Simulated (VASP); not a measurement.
# NaVF3 (Pm-3m) in VASP: further runs

Runs on NaVF3. Level: r2SCAN. Tasks: single point.

All numbers are computed with VASP 6.6.1; they aren't measurements. Logs are shortened: lines on timing, memory, paths and dates and some standing lists are left out, and cuts for length are marked.

## Step 1: The cell of the first run

Symmetry: Pm-3m, No. 221, cubic system. The conventional cell has a = 4.152 Å, b = 4.152 Å, c = 4.152 Å, α = 90.00°, β = 90.00°, γ = 90.00°. Within 2.7 Å of V (site symmetry m-3m) lie 6 F at 2.08 Å. Within 2.7 Å of F (site symmetry 4/mmm) lie 2 V at 2.08 Å. Na (site symmetry m-3m) has 12 F at 2.94 Å and 8 V at 3.60 Å within 3.9 Å.

## Step 2: Single point, r2SCAN, collinear spin, ferromagnetic start

POSCAR

```
NaVF3
1.0
    4.1521433200      0.0000000000      0.0000000000
    0.0000000000      4.1521433200      0.0000000000
    0.0000000000      0.0000000000      4.1521433200
V F Na
1 3 1
Direct
    0.0000000000      0.0000000000      0.0000000000
    0.5000000000      0.0000000000      0.0000000000
    0.0000000000      0.5000000000      0.0000000000
    0.0000000000      0.0000000000      0.5000000000
    0.5000000000      0.5000000000      0.5000000000
```

INCAR.step1

```
SYSTEM = NaVF3
PREC     = Accurate       ! precision mode
ENCUT    = 520            ! plane-wave cutoff, eV
ISMEAR   = -1             ! smearing method
SIGMA    = 0.0143         ! smearing width, eV
LREAL    = .FALSE.        ! projectors in reciprocal space
LASPH    = .TRUE.         ! aspherical terms in the spheres
NELM     = 150            ! most SCF steps
ISPIN    = 2              ! spin polarisation
MAGMOM   = 2.3 0 0 0 0    ! initial moments
LMAXMIX  = 4              ! l up to which the mixer works
NBANDS   = 32             ! bands
GGA      = PE             ! functional
ALGO     = Normal         ! electronic algorithm
EDIFF    = 1E-4           ! SCF threshold, eV
LWAVE    = .TRUE.         ! write WAVECAR
LCHARG   = .FALSE.        ! write CHGCAR
```

INCAR.step2

```
SYSTEM = NaVF3
PREC     = Accurate       ! precision mode
ENCUT    = 520            ! plane-wave cutoff, eV
EDIFF    = 1E-6           ! SCF threshold, eV
ISMEAR   = -1             ! smearing method
SIGMA    = 0.0143         ! smearing width, eV
LREAL    = .FALSE.        ! projectors in reciprocal space
LASPH    = .TRUE.         ! aspherical terms in the spheres
NELM     = 150            ! most SCF steps
ALGO     = Normal         ! electronic algorithm
ISIF     = 2              ! what is computed and relaxed
LWAVE    = .FALSE.        ! write WAVECAR
LCHARG   = .TRUE.         ! write CHGCAR
ISPIN    = 2              ! spin polarisation
MAGMOM   = 2.3 0 0 0 0    ! initial moments
LORBIT   = 11             ! projections on sites
LMAXMIX  = 4              ! l up to which the mixer works
METAGGA  = R2SCAN         ! meta-GGA
LMIXTAU  = .TRUE.       
LELF     = .TRUE.         ! ELF
LVHAR    = .TRUE.       
NBANDS   = 32             ! bands
ISTART   = 1
```

KPOINTS

```
regular mesh
0
G
  4 4 4
  0 0 0
```

Potentials or basis: VASP PAW PBE potentials, release 64 (V_sv, F, Na_pv).

Started as:

```
$ cat potpaw_PBE.64/V_sv/POTCAR potpaw_PBE.64/F/POTCAR potpaw_PBE.64/Na_pv/POTCAR > POTCAR
$ cp INCAR.step1 INCAR
$ mpirun -np 1 vasp_std > vasp.out
$ cp INCAR.step2 INCAR
$ mpirun -np 1 vasp_std > vasp.out
```

OUTCAR:

```text
SYSTEM = NaVF3
   PREC = Accurate
   ENCUT = 520
   EDIFF = 1E-6
   ISMEAR = -1
   LREAL = .FALSE.
   LASPH = .TRUE.
   NELM = 150
   ISIF = 2
   ISPIN = 2
   LORBIT = 11
   METAGGA = R2SCAN
   ISTART = 1

 ion  position               nearest neighbor table
   1  0.000  0.000  0.000-   2 2.08   3 2.08   4 2.08   4 2.08   3 2.08   2 2.08
   2  0.500  0.000  0.000-   1 2.08   1 2.08
   3  0.000  0.500  0.000-   1 2.08   1 2.08
   4  0.000  0.000  0.500-   1 2.08   1 2.08
   5  0.500  0.500  0.500-

  LATTYP: Found a simple cubic cell.
 ALAT       =     4.1521433200

  Lattice vectors:

 A1 = (   4.1521433200,   0.0000000000,   0.0000000000)
 A2 = (   0.0000000000,   4.1521433200,   0.0000000000)
 A3 = (   0.0000000000,   0.0000000000,   4.1521433200)

Analysis of symmetry for initial positions (statically):
=====================================================================
 Subroutine PRICEL returns:
 Original cell was already a primitive cell.

 Routine SETGRP: Setting up the symmetry group for a
 simple cubic supercell.

 Subroutine GETGRP returns: Found 48 space group operations
 (whereof 48 operations were pure point group operations)
 out of a pool of 48 trial point group operations.

The static configuration has the point symmetry O_h .

Analysis of symmetry for dynamics (positions and initial velocities):
=====================================================================
 Subroutine PRICEL returns:
 Original cell was already a primitive cell.

 Routine SETGRP: Setting up the symmetry group for a
 simple cubic supercell.

 Subroutine GETGRP returns: Found 48 space group operations
 (whereof 48 operations were pure point group operations)
 out of a pool of 48 trial point group operations.

The dynamic configuration has the point symmetry O_h .

Analysis of structural, dynamic, and magnetic symmetry:
=====================================================================
 Subroutine PRICEL returns:
 Original cell was already a primitive cell.

 Routine SETGRP: Setting up the symmetry group for a
 simple cubic supercell.

 Subroutine GETGRP returns: Found 48 space group operations
 (whereof 48 operations were pure point group operations)
 out of a pool of 48 trial point group operations.

The overall configuration has the point symmetry O_h .

 Subroutine INISYM returns: Found 48 space group operations
 (whereof 48 operations are pure point group operations),
 and found     1 'primitive' translations

----------------------------------------------------------------------------------------

                                     Primitive cell

  volume of cell :      71.5842

  direct lattice vectors                    reciprocal lattice vectors
     4.152143320  0.000000000  0.000000000     0.240839471  0.000000000  0.000000000
     0.000000000  4.152143320  0.000000000     0.000000000  0.240839471  0.000000000
     0.000000000  0.000000000  4.152143320     0.000000000  0.000000000  0.240839471

  length of vectors
     4.152143320  4.152143320  4.152143320     0.240839471  0.240839471  0.240839471

  position of ions in fractional coordinates (direct lattice)
     0.000000000  0.000000000  0.000000000
     0.500000000  0.000000000  0.000000000
     0.000000000  0.500000000  0.000000000
     0.000000000  0.000000000  0.500000000
     0.500000000  0.500000000  0.500000000

  ion indices of the primitive-cell ions
   primitive index   ion index
                 1           1
                 2           2
                 3           3
                 4           4
                 5           5

----------------------------------------------------------------------------------------

 KPOINTS: regular mesh

Automatic generation of k-mesh.
 Grid dimensions read from file:
 generate k-points for:    4    4    4

 Generating k-lattice:

  Cartesian coordinates                     Fractional coordinates (reciprocal lattice)
     0.060209868  0.000000000  0.000000000     0.250000000  0.000000000  0.000000000
     0.000000000  0.060209868  0.000000000     0.000000000  0.250000000  0.000000000
     0.000000000  0.000000000  0.060209868     0.000000000  0.000000000  0.250000000

  Length of vectors
     0.060209868  0.060209868  0.060209868

  Shift w.r.t. Gamma in fractional coordinates (k-lattice)
     0.000000000  0.000000000  0.000000000

 Subroutine IBZKPT returns following result:
 ===========================================

 Found     10 irreducible k-points:

 Following reciprocal coordinates:
            Coordinates               Weight
  0.000000  0.000000  0.000000      1.000000
  0.250000  0.000000  0.000000      6.000000
  0.500000  0.000000  0.000000      3.000000
  0.250000  0.250000  0.000000     12.000000
  0.500000  0.250000  0.000000     12.000000
  0.500000  0.500000  0.000000      3.000000
  0.250000  0.250000  0.250000      8.000000
  0.500000  0.250000  0.250000     12.000000
  0.500000  0.500000  0.250000      6.000000
  0.500000  0.500000  0.500000      1.000000
   k-points           NKPTS =     10   k-points in BZ     NKDIM =     10   number of bands    NBANDS=     32
   number of dos      NEDOS =    301   number of ions     NIONS =      5
   total plane-waves  NPLWV =  32768
   dimension x,y,z NGX =    32 NGY =   32 NGZ =   32
   dimension x,y,z NGXF=    64 NGYF=   64 NGZF=   64
   ions per type =               1   3   1
   NGX,Y,Z   is equivalent  to a cutoff of  12.81, 12.81, 12.81 a.u.
   NGXF,Y,Z  is equivalent  to a cutoff of  25.62, 25.62, 25.62 a.u.
 SYSTEM =  NaVF3
   PREC   = accura    normal or accurate (medium, high low for compatibility)
   ISTART =      1    job   : 0-new  1-cont  2-samecut
   ICHARG =      0    charge: 1-file 2-atom 10-const
   ISPIN  =      2    spin polarized calculation?
   LNONCOLLINEAR =      F non collinear calculations
   LSORBIT =      F    spin-orbit coupling
   LASPH  =      T    aspherical Exc in radial PAW
   ENCUT  =  520.0 eV  38.22 Ry    6.18 a.u.   7.72  7.72  7.72*2*pi/ulx,y,z
   NELM   =    150;   NELMIN=  2; NELMDL=  0     # of ELM steps
   EDIFF  = 0.1E-05   stopping-criterion for ELM
   LREAL  =      F    real-space projection
   EDIFFG = 0.1E-04   stopping-criterion for IOM
   NSW    =      0    number of steps for IOM
   IBRION =     -1    ionic relax: 0-MD 1-quasi-New 2-CG
   NFREE  =      0    steps in history (QN), initial steepest desc. (CG)
   ISIF   =      2    stress and relaxation
   ISYM   =      2    0-nonsym 1-usesym 2-fastsym
   POTIM  = 0.5000    time-step for ionic-motion
   TEBEG  =    0.0;   TEEND  =   0.0 temperature during run
   PSTRESS=    0.0 pullay stress
   NELECT =      41.0000    total number of electrons
   NUPDOWN=      -1.0000    fix difference up-down
   EMIN   =  10.00;   EMAX   =-10.00  energy-range for DOS
   EFERMI =   0.00;   METHOD = LEGACY
   ISMEAR =    -1;   SIGMA  =   0.01  broadening in eV -4-tet -1-fermi 0-gaus
   EFERMI_NEDOS =   21; number of points for ismear=-14 and -15
   IALGO  =     38    algorithm
   IMIX   =      4    mixing-type and parameters
     AMIX     =   0.40;   BMIX     =  1.00
     AMIX_MAG =   1.60;   BMIX_MAG =  1.00
  volume/ion in A,a.u.               =      14.32        96.61
  Fermi-wavevector in a.u.,A,eV,Ry     =   1.359556  2.569188 25.148909  1.848393
  Thomas-Fermi vector in A             =   2.486294
   LORBIT       =     11    0 simple, 1 ext, 2 COOP (PROOUT), +10 PAW based schemes
   METAGGA = R2SCAN    functional components
   LHFCALC =     F    Hartree Fock is set to
   AEXX    =    0.0000 exact exchange contribution
   IVDW    =     0    specifies the selected vdW correction
   LEPSILON=     F    determine dielectric tensor
   LRPA    =     F    only Hartree local field effects (RPA)
 spin polarized calculation
  energy-cutoff  :      520.00
  volume of cell :       71.58
 maximum number of plane-waves:      1956
 NGX is ok and might be reduce to    32
   NGX = 15   NGY = 15   NGZ = 15

 number of electron      41.0000026 magnetization       3.0000009

 Free energy of the ion-electron system (eV)
  ---------------------------------------------------
  ext. energy  EPLUGINS =         0.00000000
  ---------------------------------------------------
  free energy    TOTEN  =       -41.52722881 eV

  energy without entropy =      -41.52720808  energy(sigma->0) =      -41.52721845

 E-fermi :   4.0373     XC(G=0):  -9.5163

 val. band max:        3.9363185936   @ k =   0.5000   0.5000   0.5000
 cond. band min:       4.1094575147   @ k =   0.0000   0.0000   0.0000
 fundamental gap:      0.1731389211
 Fermi energy:         4.0372785335

 spin component 1

 k-point     1 :       0.0000    0.0000    0.0000
  band No.  band energies     occupation
      1     -63.3066      1.00000
      2     -36.2192      1.00000
      3     -36.2191      1.00000
      4     -36.2189      1.00000
      5     -23.2087      1.00000
      6     -23.2087      1.00000
[... 24 lines left out ...]
     31      12.9795      0.00000
     32      16.5463      0.00000
[... 283 lines left out ...]
      1     -63.3054      1.00000
      2     -36.2502      1.00000
      3     -36.2500      1.00000
      4     -36.2498      1.00000
      5     -23.2128      1.00000
      6     -23.2128      1.00000
[... 24 lines left out ...]
     31      11.0729      0.00000
     32      13.7734      0.00000
 Fermi energy:         4.0372785335

 spin component 2

 k-point     1 :       0.0000    0.0000    0.0000
  band No.  band energies     occupation
      1     -60.1547      1.00000
      2     -33.0057      1.00000
      3     -33.0056      1.00000
      4     -33.0056      1.00000
      5     -23.2083      1.00000
      6     -23.2083      1.00000
[... 24 lines left out ...]
     31      14.3067      0.00000
     32      17.3050      0.00000
[... 284 lines left out ...]
      2     -33.0616      1.00000
      3     -33.0615      1.00000
      4     -33.0615      1.00000
      5     -23.2124      1.00000
      6     -23.2124      1.00000
[... 24 lines left out ...]
     31      11.6912      0.00000
     32      15.1087      0.00000

------------------------ aborting loop because EDIFF is reached ----------------------------------------

  FORCE on cell =-STRESS in cart. coord.  units (eV):
  Direction    XX          YY          ZZ          XY          YZ          ZX
  --------------------------------------------------------------------------------------
  -------------------------------------------------------------------------------------
  Total       -1.6714458     -1.6714458     -1.6714458      0.0000000      0.0000000     -0.0000000
  in kB      -37.4098421    -37.4098421    -37.4098421      0.0000000      0.0000000     -0.0000000
  external PRESSURE =     -37.4098421 kB  Pullay stress =       0.0000000 kB

 VOLUME and BASIS-vectors are now :
 -----------------------------------------------------------------------------
  energy-cutoff  :      520.00
  volume of cell :       71.58
      direct lattice vectors                 reciprocal lattice vectors
     4.152143320  0.000000000  0.000000000     0.240839471  0.000000000  0.000000000
     0.000000000  4.152143320  0.000000000     0.000000000  0.240839471  0.000000000
     0.000000000  0.000000000  4.152143320     0.000000000  0.000000000  0.240839471

 POSITION                                       TOTAL-FORCE (eV/Angst)
 -----------------------------------------------------------------------------------
      0.00000      0.00000      0.00000         0.000000      0.000000      0.000000
      2.07607      0.00000      0.00000         0.000000      0.000000      0.000000
      0.00000      2.07607      0.00000         0.000000      0.000000      0.000000
      0.00000      0.00000      2.07607         0.000000      0.000000      0.000000
      2.07607      2.07607      2.07607         0.000000      0.000000      0.000000
 -----------------------------------------------------------------------------------
    total drift:                                0.000000      0.000000     -0.000000

  FREE ENERGIE OF THE ION-ELECTRON SYSTEM (eV)
  ---------------------------------------------------
  free  energy   TOTEN  =       -41.5272288072 eV

  energy  without entropy=      -41.5272080835  energy(sigma->0) =      -41.52721845

 total charge

# of ion       s       p       d       tot
------------------------------------------
    1        2.120   6.109   3.120  11.349
    2        1.733   4.399   0.000   6.132
    3        1.733   4.399   0.000   6.132
    4        1.733   4.399   0.000   6.132
    5        0.010   5.958   0.000   5.968
--------------------------------------------------
tot          7.330  25.265   3.120  35.714

 magnetization (x)

# of ion       s       p       d       tot
------------------------------------------
    1        0.013   0.011   2.676   2.700
    2        0.000   0.024   0.000   0.025
    3        0.000   0.024   0.000   0.025
    4        0.000   0.024   0.000   0.025
    5       -0.000   0.000   0.000  -0.000
--------------------------------------------------
tot          0.014   0.085   2.676   2.774
```

It took 1.9 min on 1 thread of AMD EPYC 7R13 (Zen 3), shared host; peak memory 0.2 GiB.

Results:

- Free energy: -41.5272 eV
- Pressure: -3.7 GPa
- Band gap on the k mesh: 0.17 eV (least direct gap 1.24 eV)
- Net moment: 3.00 μB per cell
- Site moments: V +2.70; F +0.03; Na -0.00 μB
- Valence electrons inside the program's atomic spheres: V 11.35; F 6.13; Na 5.97

Caveat: the cell stands under tension; the PAW data sets were made with another functional, which shifts forces and pressure a little.

## Step 3: Single point, r2SCAN, collinear spin, ferromagnetic start

POSCAR is that of step 2.

INCAR.step1

```
  ALGO = Normal
  EDIFF = 1E-4
  ENCUT = 520
  GGA = PE
  ISMEAR = -1
  ISPIN = 2
  LASPH = T
  LCHARG = F
  LMAXMIX = 4
  LREAL = F
  LWAVE = T
  MAGMOM = 2.3 0 0 0 0
  NBANDS = 32
  NELM = 150
  PREC = Accurate
  SIGMA = 0.0143
```

INCAR.step2

```
  ALGO = Normal
  EDIFF = 1E-6
  ENCUT = 520
  ISIF = 2
  ISMEAR = -1
  ISPIN = 2
  ISTART = 1
  LASPH = T
  LCHARG = F
  LMAXMIX = 4
  LMIXTAU = T
  LORBIT = 11
  LREAL = F
  LWAVE = F
  MAGMOM = 2.3 0 0 0 0
  METAGGA = R2SCAN
  NBANDS = 32
  NELM = 150
  PREC = Accurate
  SIGMA = 0.0143
```

KPOINTS

```
Automatic mesh
0
Gamma
  4 4 4
  0.5 0.5 0.5
```

Potentials or basis: VASP PAW PBE potentials, release 64 (V_sv, F, Na_pv).

Started as:

```
$ cat potpaw_PBE.64/V_sv/POTCAR potpaw_PBE.64/F/POTCAR potpaw_PBE.64/Na_pv/POTCAR > POTCAR
$ cp INCAR.step1 INCAR
$ mpirun -np 1 vasp_std > vasp.out
$ cp INCAR.step2 INCAR
$ mpirun -np 1 vasp_std > vasp.out
```

It took 53 s on 1 thread of AMD EPYC 7R13 (Zen 3), shared host; peak memory 0.19 GiB.

The run converged. Its results:

- Free energy: -41.5278 eV
- Pressure: -3.7 GPa
- Band gap on the k mesh: 0.97 eV (least direct gap 1.71 eV)
- Net moment: 3.00 μB per cell
- Site moments: V +2.70; F +0.03; Na -0.00 μB
- Valence electrons inside the program's atomic spheres: V 11.35; F 6.13; Na 5.97

Levels at points of the mesh, in eV from the valence-band top:
Spin up:
| k point | band 18 | band 19 | band 20 | band 21 | band 22 | band 23 | band 24 | band 25 | band 26 | band 27 |
| --- | --- | --- | --- | --- | --- | --- | --- | --- | --- | --- |
| (0.12, 0.12, 0.12) | -6.47 | -6.47 | -0.76 | -0.75 | -0.75 | 0.97 | 2.45 | 2.45 | 7.15 | 7.15 |
Spin down:
```
           k point  band 17  band 18  band 19  band 20  band 21  band 22
(0.12, 0.12, 0.12)    -6.38    -6.38    -6.37     1.26     3.37     3.39
```

Caveat: the cell stands under tension; the PAW data sets were made with another functional, which shifts forces and pressure a little; a shifted mesh leaves out Γ, where band edges can lie.
